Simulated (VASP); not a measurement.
# Tl2Ga2Se4I (a cell with a defect) in VASP: notebook

Runs on Tl2Ga2Se4I (a cell with a defect). Level: PBE. Tasks: single point.

Program: VASP 6.6.1. These are calculated values, not measurements. Logs are shortened: lines on timing, memory, paths and dates and some standing lists are left out, and cuts for length are marked.

**1. The crystal as given**

The cell holds a defect, 9 atoms: a = 6.592 Å, b = 7.125 Å, c = 6.542 Å, α = 104.23°, β = 115.21°, γ = 62.14°.

The cell was built by a generator and needn't be a form met in nature.

**2. Single point, PBE**

INCAR reads:

```
PREC = Accurate ; ENCUT = 520
EDIFF = 1E-6 ; ISMEAR = -1
SIGMA = 0.05 ; LREAL = F
LASPH = T ; NELM = 100
ALGO = Fast ; ISIF = 2
LWAVE = F ; LCHARG = T
GGA = PE ; LELF = T
LVHAR = T ; NBANDS = 52
```

KPOINTS reads:

```
Automatic mesh
0
Gamma
  3 3 3
```

POSCAR reads:

```
Tl2Ga2Se4I
1.0
    0.2174920000      0.1860160000      6.5853500000
    4.4359570000     -4.4850200000      3.3124250000
    3.9607970000      4.2273510000     -3.0394850000
Tl Ga Se I
2 2 4 1
Direct
    0.2642322721      0.9909972753      0.0277725151
    0.7341546955      0.0100580294      0.0107771848
    0.7819697244      0.4570581037      0.4912404615
    0.2440153874      0.5018888179      0.4995881865
    0.6946353511      0.4768359812      0.8178761647
    0.1849435165      0.1827980597      0.5307651294
    0.3365045059      0.4879354949      0.1505629013
    0.8221926593      0.8294531398      0.5258060973
    0.2867877237      0.8102017814      0.4124732222
```

Potentials or basis: VASP PAW PBE potentials, release 64 (Tl_d, Ga_d, Se, I).

The run is started by

```sh
$ cat potpaw_PBE.64/Tl_d/POTCAR potpaw_PBE.64/Ga_d/POTCAR potpaw_PBE.64/Se/POTCAR potpaw_PBE.64/I/POTCAR > POTCAR
$ mpirun -np 1 vasp_std > vasp.out
```

OUTCAR:

```text
PREC = Accurate
   ENCUT = 520
   EDIFF = 1E-6
   ISMEAR = -1
   LREAL = F
   LASPH = T
   NELM = 100
   ISIF = 2
   GGA = PE

 ion  position               nearest neighbor table
   1  0.264  0.991  0.028-   9 3.02   2 3.21   2 3.39   6 3.40
   2  0.734  0.010  0.011-   1 3.21   8 3.30   9 3.32   7 3.39   1 3.39
   3  0.782  0.457  0.491-   5 2.40   6 2.40   8 2.73   7 2.77   9 2.96
   4  0.244  0.502  0.500-   6 2.55   9 2.56   7 2.57   8 2.71   5 2.76
   5  0.695  0.477  0.818-   3 2.40   4 2.76
   6  0.185  0.183  0.531-   3 2.40   9 2.42   4 2.55   1 3.40
   7  0.337  0.488  0.151-   9 2.48   4 2.57   3 2.77   2 3.39
   8  0.822  0.829  0.526-   4 2.71   3 2.73   2 3.30
   9  0.287  0.810  0.412-   6 2.42   7 2.48   4 2.56   3 2.96   1 3.02   2 3.32

  LATTYP: Found a triclinic cell.
 ALAT       =     8.9051770467
 B/A-ratio  =     1.3341913202
 C/A-ratio  =     0.8000936570
 COS(alpha) =     0.0114798997
 COS(beta)  =     0.6348261998
 COS(gamma) =     0.7080004851

  Lattice vectors:

 A1 = (  -0.2576680000,   8.8983870000,   0.2334400000)
 A2 = (   8.1390860000,   8.6407180000,   0.5063800000)
 A3 = (  -4.4359570000,   4.4850200000,  -3.3124250000)

Analysis of symmetry for initial positions (statically):
=====================================================================
 Subroutine PRICEL returns:
 Original cell was already a primitive cell.

 Routine SETGRP: Setting up the symmetry group for a
 triclinic supercell.

 Subroutine GETGRP returns: Found  1 space group operations
 (whereof  1 operations were pure point group operations)
 out of a pool of  2 trial point group operations.

The static configuration has the point symmetry C_1 .

Analysis of symmetry for dynamics (positions and initial velocities):
=====================================================================
 Subroutine PRICEL returns:
 Original cell was already a primitive cell.

 Routine SETGRP: Setting up the symmetry group for a
 triclinic supercell.

 Subroutine GETGRP returns: Found  1 space group operations
 (whereof  1 operations were pure point group operations)
 out of a pool of  2 trial point group operations.

The dynamic configuration has the point symmetry C_1 .

 Subroutine INISYM returns: Found  1 space group operations
[... 103 lines left out ...]
   NSW    =      0    number of steps for IOM
   IBRION =     -1    ionic relax: 0-MD 1-quasi-New 2-CG
   NFREE  =      0    steps in history (QN), initial steepest desc. (CG)
   ISIF   =      2    stress and relaxation
   ISYM   =      2    0-nonsym 1-usesym 2-fastsym
   POTIM  = 0.5000    time-step for ionic-motion
   TEBEG  =    0.0;   TEEND  =   0.0 temperature during run
   PSTRESS=    0.0 pullay stress
   NELECT =      83.0000    total number of electrons
   NUPDOWN=      -1.0000    fix difference up-down
   EMIN   =  10.00;   EMAX   =-10.00  energy-range for DOS
   EFERMI =   0.00;   METHOD = LEGACY
   ISMEAR =    -1;   SIGMA  =   0.05  broadening in eV -4-tet -1-fermi 0-gaus
   EFERMI_NEDOS =   21; number of points for ismear=-14 and -15
   IALGO  =     68    algorithm
   IMIX   =      4    mixing-type and parameters
     AMIX     =   0.40;   BMIX     =  1.00
     AMIX_MAG =   1.60;   BMIX_MAG =  1.00
  volume/ion in A,a.u.               =      27.26       183.96
  Fermi-wavevector in a.u.,A,eV,Ry     =   1.140713  2.155636 17.704271  1.301227
  Thomas-Fermi vector in A             =   2.277415
   LORBIT       =      0    0 simple, 1 ext, 2 COOP (PROOUT), +10 PAW based schemes
   GGA     = PE    functional components
   LHFCALC =     F    Hartree Fock is set to
   AEXX    =    0.0000 exact exchange contribution
   IVDW    =     0    specifies the selected vdW correction
   LEPSILON=     F    determine dielectric tensor
   LRPA    =     F    only Hartree local field effects (RPA)
 non-spin polarized calculation
 RMM-DIIS sequential band-by-band and
  energy-cutoff  :      520.00
  volume of cell :      245.34
 maximum number of plane-waves:      6623
 NGX is ok and might be reduce to    50
   NGX = 25   NGY = 27   NGZ = 25

 number of electron      83.0000002 magnetization

 Free energy of the ion-electron system (eV)
  ---------------------------------------------------
  ext. energy  EPLUGINS =         0.00000000
  ---------------------------------------------------
  free energy    TOTEN  =       -24.76243189 eV

  energy without entropy =      -24.71364470  energy(sigma->0) =      -24.73803830

 E-fermi :   4.6891     XC(G=0):  -9.3127

 val. band max:        4.6429398284   @ k =  -0.3333   0.3333  -0.0000
 cond. band min:       4.6976848699   @ k =   0.0000  -0.3333   0.3333
 fundamental gap:      0.0547450415
 Fermi energy:         4.6890528367

 k-point     1 :       0.0000    0.0000    0.0000
  band No.  band energies     occupation
      1     -12.0093      2.00000
      2     -10.9401      2.00000
      3     -10.9193      2.00000
      4     -10.8642      2.00000
      5     -10.8372      2.00000
      6     -10.7911      2.00000
[... 759 lines left out ...]
     51       8.6020      0.00000
     52       9.1660      0.00000

------------------------ aborting loop because EDIFF is reached ----------------------------------------

  FORCE on cell =-STRESS in cart. coord.  units (eV):
  Direction    XX          YY          ZZ          XY          YZ          ZX
  --------------------------------------------------------------------------------------
  -------------------------------------------------------------------------------------
  Total       16.6108937      9.1112535      9.5752825     -7.0672620     -3.6960536     -0.9117014
  in kB      108.4752623     59.4998458     62.5301266    -46.1518273    -24.1365935     -5.9537467
  external PRESSURE =      76.8350783 kB  Pullay stress =       0.0000000 kB

 VOLUME and BASIS-vectors are now :
 -----------------------------------------------------------------------------
  energy-cutoff  :      520.00
  volume of cell :      245.34
      direct lattice vectors                 reciprocal lattice vectors
     0.217492000  0.186016000  6.585350000    -0.001510672  0.108431530  0.148839251
     4.435957000 -4.485020000  3.312425000     0.115772739 -0.109007991 -0.000744442
     3.960797000  4.227351000 -3.039485000     0.122895889  0.116131114 -0.007339187

 POSITION                                       TOTAL-FORCE (eV/Angst)
 -----------------------------------------------------------------------------------
      4.56349     -4.27809      4.93825        -0.198713     -0.741776      0.299655
      0.24698      0.13701      4.83523        -0.199893     -0.246459      0.056274
      4.14327      0.17219      5.17040         0.523838     -0.513272     -0.036389
      4.25820     -0.09366      1.75091         0.215594      1.372455     -0.872740
      5.50574      1.44804      3.66798        -0.076849      0.588688     -0.734525
      2.95336      1.45828      0.21017         3.477958     -1.650276      0.805609
      2.83400     -1.48932      3.37462        -3.111618      1.340236      0.530626
      5.94085     -1.34441      6.56375        -1.062876      0.986141     -0.055239
      5.29012     -1.83676      3.31862         0.432559     -1.135737      0.006728
 -----------------------------------------------------------------------------------
    total drift:                                0.000494     -0.000709     -0.000288

  FREE ENERGIE OF THE ION-ELECTRON SYSTEM (eV)
  ---------------------------------------------------
  free  energy   TOTEN  =       -24.7624318936 eV

  energy  without entropy=      -24.7136446964  energy(sigma->0) =      -24.73803830
```

stdout:

```text
POSCAR found type information on POSCAR TlGaSeI
 POSCAR found :  4 types and       9 ions
 scaLAPACK will be used
 LDA part: xc-table for (Slater+PW92), standard interpolation
 POSCAR, INCAR and KPOINTS ok, starting setup
 FFT: planning ... GRIDC
 FFT: planning ... GRID_SOFT
 FFT: planning ... GRID
 WAVECAR not read
 entering main loop
```

Run time: 2.6 min. Hardware: 1 thread of Intel Xeon 6975P-C (Granite Rapids), shared host; peak memory 0.47 GiB.

Results:

```yaml
Free_energy: -24.7624 eV
Pressure: 7.7 GPa
Largest_force: 3.933 eV/Å
Band_gap_on_the_k_mesh: none (metal or under the smearing width)
```

Forces on the atoms (eV/Å):
```
Tl  -0.199 -0.742  0.300
Tl  -0.200 -0.246  0.056
Ga   0.524 -0.513 -0.036
Ga   0.216  1.372 -0.873
Se  -0.077  0.589 -0.735
Se   3.478 -1.650  0.806
Se  -3.112  1.340  0.531
Se  -1.063  0.986 -0.055
I    0.433 -1.136  0.007
```

Caveat: the k mesh is coarse (spacing up to 0.39 Å⁻¹), so the values aren't converged; an odd number of electrons without spin polarisation forces a metal; a magnetic or distorted state may lie lower. The run has no spin-orbit coupling, so splittings on I, Tl are missing.

**3. Single point, PBE**

INCAR reads:

```
PREC     = Accurate       # precision mode
ENCUT    = 520            # plane-wave cutoff, eV
EDIFF    = 1E-6           # SCF threshold, eV
ISMEAR   = -1             # smearing method
SIGMA    = 0.05           # smearing width, eV
LREAL    = F              # projectors in reciprocal space
LASPH    = T              # aspherical terms in the spheres
NELM     = 100            # most SCF steps
ALGO     = Fast           # electronic algorithm
ISIF     = 2              # what is computed and relaxed
LWAVE    = F              # write WAVECAR
LCHARG   = F              # write CHGCAR
GGA      = PE             # functional
NBANDS   = 52             # bands
```

KPOINTS is that of step 2.

POSCAR reads:

```
Tl2Ga2Se4I
1.0
    0.2174920000      0.1860160000      6.5853500000
    4.4359570000     -4.4850200000      3.3124250000
    3.9607970000      4.2273510000     -3.0394850000
Tl Ga Se I
2 2 4 1
Direct
    0.2670837057      0.9918107124      0.0320808560
    0.7340575422      0.0137749761      0.0114214778
    0.7890441862      0.4511153378      0.4791580990
    0.2101855571      0.5051144846      0.5027405316
    0.7108517299      0.4630851348      0.8301492579
    0.1765306732      0.2304155176      0.5527023129
    0.3593253410      0.4211471880      0.1027840599
    0.8261029897      0.8177365888      0.5264551209
    0.2755616213      0.8321762830      0.4174428389
```

Potentials or basis: VASP PAW PBE potentials, release 64 (Tl_d, Ga_d, Se, I).

The run is started by

```sh
$ cat potpaw_PBE.64/Tl_d/POTCAR potpaw_PBE.64/Ga_d/POTCAR potpaw_PBE.64/Se/POTCAR potpaw_PBE.64/I/POTCAR > POTCAR
$ mpirun -np 1 vasp_std > vasp.out
```

It took 2.1 min on 1 thread of Intel Xeon 6975P-C (Granite Rapids), shared host; peak memory 0.46 GiB.

It converged, with:

* Free energy: -25.1562 eV
* Pressure: 6.3 GPa
* Largest force: 4.090 eV/Å
* Band gap on the k mesh: none (metal or under the smearing width)

Forces on the atoms (eV/Å):
```
Tl  -0.486 -0.747  0.336
Tl  -0.471 -0.052  0.201
Ga   1.463 -1.978 -3.267
Ga   1.773 -1.760  2.863
Se  -0.740 -0.415 -0.449
Se  -0.600  2.492  0.986
Se   1.321  0.966  0.268
Se  -1.030  0.631 -0.154
I   -1.229  0.863 -0.783
```

Stress tensor (GPa, compression positive):
```
 4.61 -5.25 -0.51
-5.25  6.12 -1.14
-0.51 -1.14  8.23
```

Levels at points of the mesh, in eV from the Fermi level:
```tsv
k point	band 38	band 39	band 40	band 41	band 42	band 43	band 44	band 45
(0.00, 0.00, 0.00)	-1.72	-0.99	-0.63	-0.22	0.02	1.11	1.31	1.55
```

Caveat: the k mesh is coarse (spacing up to 0.39 Å⁻¹), so the values aren't converged; an odd number of electrons without spin polarisation forces a metal; a magnetic or distorted state may lie lower. Spin-orbit coupling is left out, which matters for the levels of I, Tl.

**4. Single point, PBE**

INCAR reads:

```
  PREC = Accurate
  ENCUT = 520
  EDIFF = 1E-6
  ISMEAR = -1
  SIGMA = 0.05
  LREAL = F
  LASPH = T
  NELM = 100
  ALGO = Fast
  ISIF = 2
  LWAVE = F
  LCHARG = F
  GGA = PE
  NBANDS = 52
```

KPOINTS is that of step 3.

POSCAR reads:

```
Tl2Ga2Se4I
1.0
    0.2174920000      0.1860160000      6.5853500000
    4.4359570000     -4.4850200000      3.3124250000
    3.9607970000      4.2273510000     -3.0394850000
Tl Ga Se I
2 2 4 1
Direct
    0.2692934918      0.9930682551      0.0336267529
    0.7348425317      0.0162443854      0.0107733956
    0.7629157105      0.4633437086      0.4661948514
    0.1886245547      0.5288455847      0.5055652675
    0.7219816404      0.4474197857      0.8364523198
    0.1849789531      0.2641050942      0.5850854553
    0.3884944145      0.3563199756      0.0669866401
    0.8312227061      0.7979881781      0.5246919917
    0.2634187955      0.8478312626      0.4208661780
```

The run is started by

```sh
$ cat potpaw_PBE.64/Tl_d/POTCAR potpaw_PBE.64/Ga_d/POTCAR potpaw_PBE.64/Se/POTCAR potpaw_PBE.64/I/POTCAR > POTCAR
$ mpirun -np 1 vasp_std > vasp.out
```

It took 2.2 min on 1 thread of Intel Xeon 6975P-C (Granite Rapids), shared host; peak memory 0.47 GiB.

The run converged. Its results:

| Property | Result |
| --- | --- |
| Free energy | -24.3452 eV |
| Pressure | 8.8 GPa |
| Largest force | 5.171 eV/Å |
| Band gap on the k mesh | none (metal or under the smearing width) |

Forces on the atoms (eV/Å):
```
Tl  -0.760 -0.577 -0.027
Tl  -1.807  1.029  1.519
Ga   0.485 -0.488 -2.177
Ga   1.628 -2.397  4.283
Se  -0.651 -0.701 -0.260
Se  -1.770  3.369 -0.799
Se   3.571 -0.523 -0.477
Se   0.264 -0.859 -1.147
I   -0.960  1.147 -0.916
```

Stress tensor (GPa, compression positive):
```
 6.60 -6.54 -1.38
-6.54  9.13 -1.08
-1.38 -1.08 10.54
```

Levels at points of the mesh, in eV from the Fermi level:
```
           k point  band 39  band 40  band 41  band 42  band 43  band 44
(0.00, 0.00, 0.00)    -0.77    -0.46    -0.21     0.22     1.03     1.45
```

Caveat: the k mesh is coarse (spacing up to 0.39 Å⁻¹), so the values aren't converged; an odd number of electrons without spin polarisation forces a metal; a magnetic or distorted state may lie lower. Spin-orbit coupling is left out, which matters for the levels of I, Tl.
